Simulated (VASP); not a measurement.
Here is the system:

```
MnAs
1.0
    1.73988    -3.01356     0.00000
    1.73988     3.01356     0.00000
    0.00000     0.00000     5.24883
Mn As
2 2
Direct
  0.00000   0.00000   0.50000
  0.00000   0.00000   0.00000
  0.33333   0.66667   0.25000
  0.66667   0.33333   0.75000
```
Starting moments (μB, in the order of the record's atoms Mn Mn As As): 1.8 1.8 -0.1 -0.1.

Computed with LDA (Ceperley-Alder, Perdew-Zunger), VASP's LDA PAW potentials (set 64) (plane waves; VASP 6.6.1). Run with 400 eV cut-off, Gaussian smearing of 0.050 eV, potentials Mn_pv As.

Question: What does the run give for the cell moment, band gap (along the path) with the smallest direct gap where there is one?

Answer: 
```
Property                                                      Value
-------------------------  ----------------------------------------
band gap (along the path)  none (metal, semimetal or under 0.01 eV)
cell moment                                                 3.60 μB
```

Total energies compare only between runs with the same potentials, cut-off and functional.

The compound is MnAs in the NiAs type structure. It was relaxed first, which changed the volume by -19 %.
